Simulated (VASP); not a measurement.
Output of a VASP run:

**OSZICAR**
```
       N       E                     dE             d eps       ncg     rms          rms(c)
DAV:   1     0.332811052915E+01    0.33281E+01   -0.39097E+03  1360   0.875E+02
DAV:   2    -0.208662087021E+02   -0.24194E+02   -0.23200E+02  1832   0.126E+02
DAV:   3    -0.211546925941E+02   -0.28848E+00   -0.28338E+00  1704   0.161E+01
DAV:   4    -0.211558627942E+02   -0.11702E-02   -0.11702E-02  2008   0.709E-01
DAV:   5    -0.211558654069E+02   -0.26128E-05   -0.26134E-05  1744   0.130E-02    0.561E+00
DAV:   6    -0.195686144004E+02    0.15873E+01   -0.35845E+00  1464   0.112E+01    0.238E+00
DAV:   7    -0.193515196477E+02    0.21709E+00   -0.10911E+00  1768   0.618E+00    0.768E-01
DAV:   8    -0.193474258573E+02    0.40938E-02   -0.18687E-02  1440   0.143E+00    0.181E-01
DAV:   9    -0.193469829596E+02    0.44290E-03   -0.26884E-03  1704   0.311E-01    0.515E-02
DAV:  10    -0.193469754782E+02    0.74814E-05   -0.55685E-05  1736   0.680E-02    0.226E-02
DAV:  11    -0.193469751459E+02    0.33232E-06   -0.33059E-06  1648   0.141E-02
   1 F= -.19346975E+02 E0= -.19346830E+02  d E =-.193470E+02
       N       E                     dE             d eps       ncg     rms          rms(c)
DAV:   1    -0.193478759751E+02   -0.90050E-03   -0.16440E-02  1800   0.117E+00    0.865E-02
DAV:   2    -0.193475781978E+02    0.29778E-03   -0.72083E-04  1696   0.190E-01    0.445E-02
DAV:   3    -0.193475191677E+02    0.59030E-04   -0.26598E-04  1672   0.104E-01    0.117E-02
DAV:   4    -0.193475166361E+02    0.25316E-05   -0.94913E-06  1536   0.245E-02    0.403E-03
DAV:   5    -0.193475164995E+02    0.13662E-06   -0.54559E-07   904   0.544E-03
   2 F= -.19347516E+02 E0= -.19347329E+02  d E =-.541354E-03
```

OUTCAR:
```
------------------------ aborting loop because EDIFF is reached ----------------------------------------
  FORCE on cell =-STRESS in cart. coord.  units (eV):
  Direction    XX          YY          ZZ          XY          YZ          ZX
  --------------------------------------------------------------------------------------
  Total       -0.0147723     -0.0147723      0.0037320      0.0000000     -0.0000000     -0.0000000
  in kB       -0.9550844     -0.9550841      0.2412892      0.0000000     -0.0000000     -0.0000000
  external PRESSURE =      -0.5562931 kB  Pullay stress =       0.0000000 kB
  volume of cell :       24.78
      direct lattice vectors                 reciprocal lattice vectors
     1.487044959 -2.575636973 -0.000000000     0.336237312 -0.194126737 -0.000000000
     1.487044959  2.575636973  0.000000000     0.336237312  0.194126737 -0.000000000
     0.000000000 -0.000000000  3.235039150     0.000000000 -0.000000000  0.309115270
 POSITION                                       TOTAL-FORCE (eV/Angst)
 -----------------------------------------------------------------------------------
      0.00000      0.00000     -0.00000         0.000000      0.000000     -0.000000
      1.48704      0.85855      1.61752        -0.000000     -0.000000      0.000000
      1.48704     -0.85855      1.61752         0.000000     -0.000000     -0.000000
 -----------------------------------------------------------------------------------
    total drift:                                0.000000     -0.000000      0.000000
  FREE ENERGIE OF THE ION-ELECTRON SYSTEM (eV)
  ---------------------------------------------------
  free  energy   TOTEN  =       -19.3475164995 eV

  energy  without entropy=      -19.3469552441  energy(sigma->0) =      -19.34732941

 reached required accuracy - stopping structural energy minimisation
```
(Selected blocks of OUTCAR.)

POSCAR:
```
AlB2
1
    1.4866301995    -2.5749185892    -0.0000000000
    1.4866301995     2.5749185892     0.0000000000
    0.0000000000     0.0000000000     3.2488921961
Al B
1 2
Direct
  0.0000000000   0.0000000000   0.0000000000
  0.3333330000   0.6666670000   0.5000000000
  0.6666670000   0.3333330000   0.5000000000
```

Q: Reconstruct the remaining input files.

A: Several could match; the one computed here: the input of the run itself, LDA (Ceperley-Alder, Perdew-Zunger), plane waves, VASP's LDA PAW potentials (set 64).

**KPOINTS**
```
Automatic mesh
0
Gamma
11 11 9
0 0 0
```

**INCAR**
```
ALGO  =  Normal
EDIFF  =  1E-6
EDIFFG  =  -0.02
ENCUT  =  520
IBRION  =  2
ISIF  =  3
ISMEAR  =  1
LASPH  =  T
LCHARG  =  F
LREAL  =  F
LWAVE  =  F
NELM  =  100
NSW  =  60
PREC  =  Accurate
SIGMA  =  0.1
SYSTEM  =  AlB2
```

POTCAR, in this order: Al B (LDA.64 set). Program: vasp_std.

The compound is AlB2 in the AlB2 type structure. This run relaxes it. Symmetry was kept, so distortions that lower it aren't found. The start is the result of an earlier pass. The electron count is odd and the run is not spin-polarised, which forces a metal.
